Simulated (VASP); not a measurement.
Output of a VASP run:

### OSZICAR
```
       N       E                     dE             d eps       ncg     rms          rms(c)
DAV:   1     0.887449779698E+02    0.88745E+02   -0.93377E+03  2640   0.156E+03
DAV:   2    -0.229671630593E+02   -0.11171E+03   -0.10724E+03  3008   0.355E+02
DAV:   3    -0.264484229885E+02   -0.34813E+01   -0.34229E+01  3317   0.545E+01
DAV:   4    -0.264950533965E+02   -0.46630E-01   -0.45496E-01  3017   0.593E+00
DAV:   5    -0.264956275360E+02   -0.57414E-03   -0.57396E-03  3294   0.564E-01    0.315E+01
DAV:   6    -0.233167382422E+02    0.31789E+01   -0.12969E+01  2840   0.310E+01    0.130E+01
DAV:   7    -0.232646221565E+02    0.52116E-01   -0.23922E-01  2933   0.488E+00    0.712E+00
DAV:   8    -0.232365604228E+02    0.28062E-01   -0.37868E-02  2843   0.173E+00    0.271E-01
DAV:   9    -0.232359815928E+02    0.57883E-03   -0.43073E-03  3043   0.455E-01    0.125E-01
DAV:  10    -0.232358824252E+02    0.99168E-04   -0.70646E-04  2945   0.294E-01    0.259E-02
DAV:  11    -0.232358740092E+02    0.84160E-05   -0.28532E-05  2998   0.619E-02    0.148E-02
DAV:  12    -0.232358728683E+02    0.11409E-05   -0.40231E-06  2886   0.220E-02    0.413E-03
DAV:  13    -0.232358727798E+02    0.88516E-07   -0.12339E-07  1389   0.435E-03
   1 F= -.17689338E+02 E0= -.17689045E+02  d E =-.176893E+02
```

**OUTCAR**
```
------------------------ aborting loop because EDIFF is reached ----------------------------------------
  FORCE on cell =-STRESS in cart. coord.  units (eV):
  Direction    XX          YY          ZZ          XY          YZ          ZX
  --------------------------------------------------------------------------------------
  Total        5.5480536      5.5480536      5.5480536      0.0000000     -0.0000000      0.0000000
  in kB      450.1232515    450.1232515    450.1232515      0.0000000     -0.0000000      0.0000000
  external PRESSURE =       0.1232515 kB  Pullay stress =     450.0000000 kB
  volume of cell :       19.75
      direct lattice vectors                 reciprocal lattice vectors
     0.000000000  2.145342296  2.145342296    -0.233063041  0.233063041  0.233063041
     2.145342296  0.000000000  2.145342296     0.233063041 -0.233063041  0.233063041
     2.145342296  2.145342296  0.000000000     0.233063041  0.233063041 -0.233063041
  FREE ENERGIE OF THE ION-ELECTRON SYSTEM (eV)
  ---------------------------------------------------
  free  energy   TOTEN  =       -23.2358727798 eV

  energy  without entropy=      -23.2349922269  energy(sigma->0) =      -23.23557926
  enthalpy is  TOTEN    =       -17.6893383601 eV   P V=        5.5465344196

 reached required accuracy - stopping structural energy minimisation
```
(Selected blocks of OUTCAR.)

POSCAR:
```
TaC
1
    0.0000000000     2.1453422962     2.1453422962
    2.1453422962    -0.0000000000     2.1453422962
    2.1453422962     2.1453422962    -0.0000000000
Ta C
1 1
Direct
  0.0000000000   1.0000000000   1.0000000000
  0.5000000000   0.5000000000   0.5000000000
```

Write an INCAR and KPOINTS that could have produced this output.

One answer among several that fit: the input of the run itself, PBEsol GGA, plane waves, VASP's PBE PAW potentials (set 64).

**INCAR**
```
SYSTEM = TaC
PREC = Accurate
ENCUT = 620
EDIFF = 1E-6
NELM = 100
ALGO = Normal
LREAL = .FALSE.
LASPH = .TRUE.
ISMEAR = 1
SIGMA = 0.1
GGA = PS
LMAXMIX = 6
LWAVE = .FALSE.
LCHARG = .FALSE.
IBRION = 2
ISIF = 3
NSW = 40
EDIFFG = -0.02
PSTRESS = 450
```

KPOINTS:
```
Automatic mesh
0
Gamma
15 15 15
0 0 0
```

POTCAR, in this order: Ta_pv C (PBE.64 set). Program: vasp_std.

The compound is TaC in the rock salt structure. It was relaxed first under an external pressure of 45 GPa. The electron count is odd and the run is not spin-polarised, which forces a metal.
